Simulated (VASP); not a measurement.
## LaP (strained zincblende), r²SCAN single-point calculation: the unnamed code's output and VASP's

```
CELL_PARAMETERS angstrom
0.00000 3.31641 3.31641
3.34957 0.00000 3.31641
3.34957 3.31641 0.00000
ATOMIC_POSITIONS crystal
La 0.00000 0.00000 0.00000
P 0.25000 0.25000 0.25000
```

The unnamed code printed

```
SCF 1 converged in 6 iterations: F = -7026.502221 eV  dr2 = 4.44e-8
  greatest PAW one-centre occupation: 0.967 electrons in one spin orbital (limit 2), on the La atom at site 0 (counted from 0), in its partial waves of l = 0
NSCF: frozen V_eff on 8 k-points
SCF converged after 6 iterations
Free energy (F): -7026.502221 eV
Harris-Foulkes:  -7026.502221 eV  (|F-HF|=2.59e-8)
Internal energy: -7026.502221 eV  (E = F + TS)
E sigma→0 (E₀):  -7026.502221 eV
Fermi energy:    5.397615 eV
--- Per-component energies (eV) ---
  E_band       = -98.470702
  E_kinetic    = 260.122875
  E_local      = -580.155093  (includes V_loc(G=0)·N_el)
  E_nonlocal   = 127.740226
  E_hartree    = 189.138402
  E_xc         = -190.079311
  E_vxc        = -224.679044  (∫ρ·V_xc dr)
  E_paw        = -6013.594363  (= ΣΔE_a)
  E_vpaw       = -70.889604  (= ΣTr[D̂ρ^β])
  E_aug_tail   = 0.000001  (compensation charges beyond the density's cutoff)
  E_vtau       = 11.109097  (kinetic-family band-sum trace: ∫τ·v_τ [+ j·A + Jᵃ·Aᵃ] dr)
  E_ewald      = -819.652629
  E_core_change = -0.022330  (= ΣΔE_core)
  E_smearing   = -0.000000  (= −TS)
  E_closure    = 0.000000  (closes the sum)
  Σ components = -7026.502221   (vs F -7026.502221, Δ=0.00e0)
--- Forces (eV/Å), atoms counted from 1 ---
  atom   1  La     0.00000000     0.00000000    -0.00000000
  atom   2  P      0.00000000     0.00000000     0.00000000
  max |Σ_I F_I| component: 4.68e-17 eV/Å
--- Stress (GPa, compression-positive) ---
       -0.514989       0.000000       0.000000
        0.000000      -0.457326       0.000000
        0.000000       0.000000      -0.457326
  P = ⅓ Tr σ = -0.4765 GPa (-4.765 kbar)
--- Band table (eV; the first three rows and the last of 30) ---
  k-point 0: bands = ["-27.4800", "-10.7055", "-10.7055", "-10.7045", "-3.3293", "4.1358", "4.1484", "4.1484", "7.5264", "8.6659", "8.6754", "8.6754"]
  k-point 1: bands = ["-27.4762", "-10.7874", "-10.7147", "-10.7146", "-3.1749", "4.0188", "4.2539", "4.2654", "7.9340", "8.4303", "8.4682", "8.6488"]
  k-point 2: bands = ["-27.4684", "-10.9436", "-10.7343", "-10.7328", "-2.8928", "4.0913", "4.4568", "4.4780", "8.2333", "8.3894", "8.4065", "8.6031"]
  k-point 29: bands = ["-27.4592", "-11.0035", "-10.8333", "-10.7972", "-2.5662", "3.9115", "4.8473", "5.3698", "7.1740", "8.3152", "8.5656", "8.6659"]
```

Datasets and cutoffs are each program's own. VASP's cell holds 16 valence electrons and the unnamed code's 16. The unnamed code's stress includes a Pulay correction; VASP's doesn't.

**Question.** What does VASP give for the same cell and level of theory?

**Answer.** gap between bands v and c 1.73 eV; least direct gap 1.73 eV; pressure -0.6 GPa.

From OUTCAR

```
k-points           NKPTS =     30   k-points in BZ     NKDIM =     30   number of bands    NBANDS=     15

   NELECT =      16.0000    total number of electrons

   dimension x,y,z NGX =    36 NGY =   36 NGZ =   36
   dimension x,y,z NGXF=    72 NGYF=   72 NGZF=   72

  energy-cutoff  :      520.00
  volume of cell :       73.68
      direct lattice vectors                 reciprocal lattice vectors
     0.000000000  3.316408984  3.316408984    -0.149272755  0.150765482  0.150765482
     3.349573074  0.000000000  3.316408984     0.149272755 -0.150765482  0.150765482
     3.349573074  3.316408984  0.000000000     0.149272755  0.150765482 -0.150765482

 k-points in reciprocal lattice and weights: KPOINTS created by Atomic Simulation Env
   0.00000000  0.00000000  0.00000000       0.005
   0.16666667  0.00000000  0.00000000       0.037
   0.33333333 -0.00000000 -0.00000000       0.037
   0.50000000  0.00000000  0.00000000       0.019
   0.16666667  0.16666667  0.00000000       0.019
   0.33333333  0.16666667 -0.00000000       0.074
   0.50000000  0.16666667 -0.00000000       0.074
  -0.33333333  0.16666667  0.00000000       0.074
   ...

 E-fermi :   3.6356

 k-point     1 :       0.0000    0.0000    0.0000
  band No.  band energies     occupation
      1     -29.3863      2.00000
      2     -12.6044      2.00000
      3     -12.6044      2.00000
      4     -12.6033      2.00000
      5      -5.1932      2.00000
      6       2.2774      2.00000
      7       2.2902      2.00000
      8       2.2902      2.00000
      9       5.6805      0.00000
     10       6.8521      0.00000
     11       6.8618      0.00000
     12       6.8618      0.00000
     13       6.9005      0.00000
     14       6.9773      0.00000
     15       7.0707      0.00000

 k-point     2 :       0.1667    0.0000    0.0000
  band No.  band energies     occupation
      1     -29.3825      2.00000
      2     -12.6854      2.00000
      3     -12.6134      2.00000
      4     -12.6134      2.00000
      5      -5.0399      2.00000
      6       2.1587      2.00000
      7       2.3950      2.00000
      8       2.4065      2.00000
      9       6.0972      0.00000
     10       6.5887      0.00000
     11       6.6286      0.00000
     12       6.8347      0.00000
     13       6.9789      0.00000
     14       6.9859      0.00000
     15       7.0723      0.00000

 k-point     3 :       0.3333   -0.0000   -0.0000
  band No.  band energies     occupation
      1     -29.3748      2.00000
      2     -12.8400      2.00000
      3     -12.6328      2.00000
      4     -12.6314      2.00000
      5      -4.7597      2.00000
      6       2.2255      2.00000
      7       2.5966      2.00000
      8       2.6179      2.00000
      9       6.4052      0.00000
     10       6.5547      0.00000
     11       6.5722      0.00000
     12       6.7887      0.00000
     13       6.9943      0.00000
     14       6.9951      0.00000
     15       7.0758      0.00000

 k-point     4 :       0.5000    0.0000    0.0000
  band No.  band energies     occupation
      1     -29.3709      2.00000
      2     -12.9137      2.00000
      3     -12.6425      2.00000
      4     -12.6404      2.00000
      5      -4.6344      2.00000
      6       2.4358      2.00000
      7       2.6793      2.00000
      8       2.7073      2.00000
      9       6.3861      0.00000
     10       6.6688      0.00000
     11       6.6745      0.00000
     12       6.6785      0.00000
     13       7.0019      0.00000
     14       7.0024      0.00000
     15       7.0776      0.00000

 k-point     5 :       0.1667    0.1667    0.0000
  band No.  band energies     occupation
      1     -29.3811      2.00000
      2     -12.6911      2.00000
      3     -12.6287      2.00000
      4     -12.6261      2.00000
      5      -4.9886      2.00000
      6       1.9868      2.00000
      7       2.5068      2.00000
      8       2.5333      2.00000
      9       6.0805      0.00000
     10       6.3052      0.00000
     11       6.8329      0.00000
     12       6.8972      0.00000
     13       6.9046      0.00000
     14       7.0545      0.00000
     15       7.0760      0.00000

 k-point     6 :       0.3333    0.1667   -0.0000
  band No.  band energies     occupation
      1     -29.3747      2.00000
      2     -12.8067      2.00000
      3     -12.6516      2.00000
      4     -12.6481      2.00000
      5      -4.7507      2.00000
      6       1.9586      2.00000
      7       2.7216      2.00000
      8       2.7711      2.00000
      9       5.8997      0.00000
     10       6.5396      0.00000
     11       6.7507      0.00000
     12       6.8855      0.00000
     13       6.9531      0.00000
     14       7.0286      0.00000
     15       7.0847      0.00000

 ...

  Total       -0.2891125     -0.2614496     -0.2614496      0.0000000      0.0000000     -0.0000000
  in kB       -6.2866867     -5.6851642     -5.6851642      0.0000000      0.0000000     -0.0000000
  external PRESSURE =      -5.8856717 kB  Pullay stress =       0.0000000 kB

 POSITION                                       TOTAL-FORCE (eV/Angst)
 -----------------------------------------------------------------------------------
      0.00000      0.00000      0.00000        -0.000000     -0.000000     -0.000000
      1.67479      1.65820      1.65820         0.000000      0.000000      0.000000
 -----------------------------------------------------------------------------------
    total drift:                                0.000000      0.000000      0.000000

  FREE ENERGIE OF THE ION-ELECTRON SYSTEM (eV)
  ---------------------------------------------------
  free  energy   TOTEN  =       -41.3894217056 eV

  energy  without entropy=      -41.3894217056  energy(sigma->0) =      -41.38942171
```

Cost: the r2SCAN single point behind this (2 atoms in its input) needed 2.1 min (wall time) on one MPI rank of Intel Xeon Platinum 8488C. Launch command: `mpirun -np 1 vasp_std`. The host was shared with other jobs, which can slow a run.
